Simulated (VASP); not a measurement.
OSZICAR of a VASP run on SrTe (rock salt):

### OSZICAR
```
       N       E                     dE             d eps       ncg     rms          rms(c)
DAV:   1     0.694791698207E+02    0.69479E+02   -0.72663E+03   696   0.117E+03
DAV:   2    -0.301475557423E+01   -0.72494E+02   -0.68081E+02   864   0.215E+02
DAV:   3    -0.654067964254E+01   -0.35259E+01   -0.34624E+01   952   0.422E+01
DAV:   4    -0.667880888806E+01   -0.13813E+00   -0.13802E+00   976   0.810E+00
DAV:   5    -0.668193502884E+01   -0.31261E-02   -0.31259E-02   992   0.107E+00    0.325E+01
DAV:   6    -0.661506572972E+01    0.66869E-01   -0.68648E-02   780   0.204E+00    0.193E+01
DAV:   7    -0.660296038480E+01    0.12105E-01   -0.93172E-02   876   0.266E+00    0.713E-01
DAV:   8    -0.660254516930E+01    0.41522E-03   -0.75881E-03   816   0.559E-01    0.218E-01
DAV:   9    -0.660269227398E+01   -0.14710E-03   -0.43077E-04   900   0.176E-01    0.561E-02
DAV:  10    -0.660272255442E+01   -0.30280E-04   -0.51868E-05   980   0.493E-02    0.197E-02
DAV:  11    -0.660273119582E+01   -0.86414E-05   -0.78075E-06   836   0.245E-02    0.673E-03
DAV:  12    -0.660273115976E+01    0.36060E-07   -0.58955E-07   540   0.655E-03
   1 F= 0.76872780E+01 E0= 0.76872786E+01  d E =0.768728E+01
       N       E                     dE             d eps       ncg     rms          rms(c)
DAV:   1    -0.108957045089E+02   -0.42930E+01   -0.25913E+02   752   0.141E+02    0.877E+01
DAV:   2    -0.248667039268E+01    0.84090E+01   -0.11347E+01   752   0.352E+01    0.185E+01
DAV:   3    -0.296580419514E+00    0.21901E+01   -0.71816E+00  1044   0.182E+01    0.588E+00
DAV:   4    -0.303232088889E+00   -0.66517E-02   -0.65127E-01  1084   0.514E+00    0.514E+00
DAV:   5    -0.406271015635E+00   -0.10304E+00   -0.25080E-01  1100   0.281E+00    0.109E+00
DAV:   6    -0.417085337369E+00   -0.10814E-01   -0.17197E-02  1120   0.110E+00    0.746E-01
DAV:   7    -0.417022885180E+00    0.62452E-04   -0.90564E-04   804   0.297E-01    0.294E-01
DAV:   8    -0.416970022005E+00    0.52863E-04   -0.38770E-05   904   0.693E-02    0.152E-01
DAV:   9    -0.416973645903E+00   -0.36239E-05   -0.13342E-04  1076   0.670E-02    0.398E-02
DAV:  10    -0.416973688224E+00   -0.42321E-07   -0.14374E-06   716   0.101E-02
   2 F= 0.94707563E+01 E0= 0.94712061E+01  d E =0.178348E+01
       N       E                     dE             d eps       ncg     rms          rms(c)
DAV:   1    -0.961164570253E+01   -0.91947E+01   -0.11501E+02   712   0.956E+01    0.466E+01
DAV:   2    -0.754624275684E+01    0.20654E+01   -0.15554E+01  1072   0.264E+01    0.259E+01
DAV:   3    -0.611904589277E+01    0.14272E+01   -0.15672E+00  1196   0.861E+00    0.248E+01
DAV:   4    -0.567358228613E+01    0.44546E+00   -0.11998E+00  1096   0.670E+00    0.137E+01
DAV:   5    -0.564311853698E+01    0.30464E-01   -0.81424E-01  1124   0.560E+00    0.984E-01
DAV:   6    -0.564649039626E+01   -0.33719E-02   -0.16534E-02   796   0.103E+00    0.479E-01
DAV:   7    -0.564790416224E+01   -0.14138E-02   -0.47156E-03  1088   0.367E-01    0.136E-01
DAV:   8    -0.564785666113E+01    0.47501E-04   -0.12926E-04   792   0.121E-01    0.686E-02
DAV:   9    -0.564783310489E+01    0.23556E-04   -0.33915E-05  1072   0.376E-02    0.732E-02
DAV:  10    -0.564783638428E+01   -0.32794E-05   -0.14315E-05  1092   0.184E-02    0.857E-03
DAV:  11    -0.564783669630E+01   -0.31202E-06   -0.33438E-07   452   0.614E-03
   3 F= 0.74529345E+01 E0= 0.74529355E+01  d E =-.234343E+00
       N       E                     dE             d eps       ncg     rms          rms(c)
DAV:   1    -0.553554882066E+01    0.11229E+00   -0.14205E-01   736   0.326E+00    0.924E-01
DAV:   2    -0.553194018113E+01    0.36086E-02   -0.12969E-02   844   0.101E+00    0.558E-01
DAV:   3    -0.553020277091E+01    0.17374E-02   -0.33094E-03  1204   0.429E-01    0.350E-01
DAV:   4    -0.553018258865E+01    0.20182E-04   -0.51487E-04  1112   0.140E-01    0.151E-01
DAV:   5    -0.553024041108E+01   -0.57822E-04   -0.20023E-04  1124   0.802E-02    0.219E-02
DAV:   6    -0.553024866275E+01   -0.82517E-05   -0.13123E-05  1052   0.286E-02    0.123E-02
DAV:   7    -0.553024832391E+01    0.33884E-06   -0.64738E-07   512   0.768E-03
   4 F= 0.74500272E+01 E0= 0.74500281E+01  d E =-.237251E+00
       N       E                     dE             d eps       ncg     rms          rms(c)
DAV:   1    -0.550518918833E+01    0.25059E-01   -0.63573E-03   744   0.691E-01    0.196E-01
DAV:   2    -0.550502838138E+01    0.16081E-03   -0.59081E-04   844   0.215E-01    0.121E-01
DAV:   3    -0.550495051331E+01    0.77868E-04   -0.14060E-04  1220   0.888E-02    0.775E-02
DAV:   4    -0.550494983745E+01    0.67586E-06   -0.25569E-05  1104   0.311E-02    0.333E-02
DAV:   5    -0.550495384569E+01   -0.40082E-05   -0.92353E-06  1108   0.173E-02    0.463E-03
DAV:   6    -0.550495472090E+01   -0.87521E-06   -0.44297E-07   440   0.635E-03
   5 F= 0.74499773E+01 E0= 0.74499782E+01  d E =-.237301E+00
```

### Question
Which electronic solver shows in the log?

### Answer
It is blocked Davidson (ALGO = Normal, or the opening steps of other solvers). The INCAR had ALGO = Normal.

### Question
Can the final energy be trusted as converged?

### Answer
Self-consistency was reached. It stopped with EDIFF = 1E-6, NELM = 100, NSW = 40 and EDIFFG = -0.02 after 5 ionic steps (PBE GGA, plane waves, VASP's PBE PAW potentials (set 64)). Energy and stress use the plane-wave basis of the starting cell.

The compound is SrTe in the rock salt structure. This run relaxes it under an external pressure of 45 GPa, where rock salt is no longer the stable phase (SrTe takes the CsCl structure under pressure). Symmetry was kept, so distortions that lower it aren't found.
